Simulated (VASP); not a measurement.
Consider the following.

```xyz
16
Lattice="5.5447 0.0000 0.0000 2.7724 4.8019 0.0000 0.0000 0.0000 20.8104" Properties=species:S:1:pos:R:3 pbc="T T T"
Re     0.0000     1.6006     7.0407
Re     2.7724     1.6006     7.0407
Re     1.3862     4.0016     7.0407
Re     4.1586     4.0016     7.0407
Re     0.0000     0.0000     9.2837
Re     2.7724     0.0000     9.2837
Re     1.3862     2.4009     9.2837
Re     4.1586     2.4009     9.2837
Re     0.0000     1.6006    11.5267
Re     2.7724     1.6006    11.5267
Re     1.3862     4.0016    11.5267
Re     4.1586     4.0016    11.5267
Re     0.0000     0.0000    13.7697
Re     2.7724     0.0000    13.7697
Re     1.3862     2.4009    13.7697
Re     4.1586     2.4009    13.7697
```

The numbers are results of PBE GGA, VASP's PBE PAW potentials (set 64) (plane waves; VASP), not measurements. Settings: PREC = Normal, EDIFF = 1E-5, 400 eV cut-off, 6×6×1 Γ-centred mesh, first-order Methfessel-Paxton smearing of 0.10 eV, potentials Re.

**Question.** The ions are relaxed. Give the cell that the relaxation ends in.

**Answer.** 
```xyz
16
Lattice="5.5447 0.0000 0.0000 2.7724 4.8019 0.0000 0.0000 0.0000 20.8104" Properties=species:S:1:pos:R:3 pbc="T T T"
Re     5.5447     1.6006     7.1363
Re     2.7724     1.6006     7.1363
Re     6.9309     4.0016     7.1363
Re     4.1586     4.0016     7.1363
Re     0.0000     0.0000     9.2318
Re     2.7724     0.0000     9.2318
Re     1.3862     2.4009     9.2318
Re     4.1586     2.4009     9.2318
Re     5.5447     1.6006    11.5785
Re     2.7724     1.6006    11.5785
Re     6.9309     4.0016    11.5785
Re     4.1586     4.0016    11.5785
Re     0.0000     0.0000    13.6741
Re     2.7724     0.0000    13.6741
Re     1.3862     2.4009    13.6741
Re     4.1586     2.4009    13.6741
```

**Question.** How much energy does the relaxation gain?

**Answer.** The energy (σ→0) changes by -61.4 meV/atom, in 9 ionic steps.

```tsv
step	E(σ→0) (eV)	max force (eV/Å)	pressure (GPa)	volume (Å³)
1	-189.3592	1.539	-5.80	554.08
2	-190.2972	0.236	-3.04	554.08
3	-190.2979	0.197	-2.95	554.08
4	-190.3198	0.135	-2.58	554.08
5	-190.3369	0.102	-2.08	554.08
6	-190.3226	0.221	-1.02	554.08
7	-190.3396	0.084	-1.81	554.08
8	-190.3402	0.078	-2.00	554.08
9	-190.3412	0.003	-1.90	554.08
```

The cell is a thin slab with vacuum, built from Re (hcp): (001) face.
